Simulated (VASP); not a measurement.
```
CELL_PARAMETERS angstrom
      3.32024     0.00000     0.00000
     -1.66012     2.87541     0.00000
      0.00000     0.00000    12.60175
ATOMIC_POSITIONS crystal
  Ta 0.00000 0.00000 0.25000
  Ta 0.00000 0.00000 0.75000
  S  0.33333 0.66667 0.12725
  S  0.66667 0.33333 0.62725
  S  0.33333 0.66667 0.37275
  S  0.66667 0.33333 0.87275
```

Method: SCAN meta-GGA, VASP's PBE PAW potentials (set 64) (plane waves; VASP). Run with 400 eV cut-off, 12×12×3 Γ-centred mesh, tetrahedra with Blöchl corrections, potentials Ta_pv S.

The cores are frozen, which limits the accuracy of field gradients.

**Question.** Give the principal components of the electric field gradient (V/Å²) and the asymmetry η at each nucleus.

**Answer.** 
```tsv
atom	Vxx	Vyy	Vzz	η
Ta1	72.1	72.1	-144.2	0.00
Ta2	72.1	72.1	-144.2	0.00
S3	19.3	19.3	-38.6	0.00
S4	19.3	19.3	-38.6	0.00
S5	19.3	19.3	-38.6	0.00
S6	19.3	19.3	-38.6	0.00
```

The structure comes from a measured TaS2 entry (P6_3/mmc) of the Crystallography Open Database, whose conditions weren't checked. It was relaxed first.
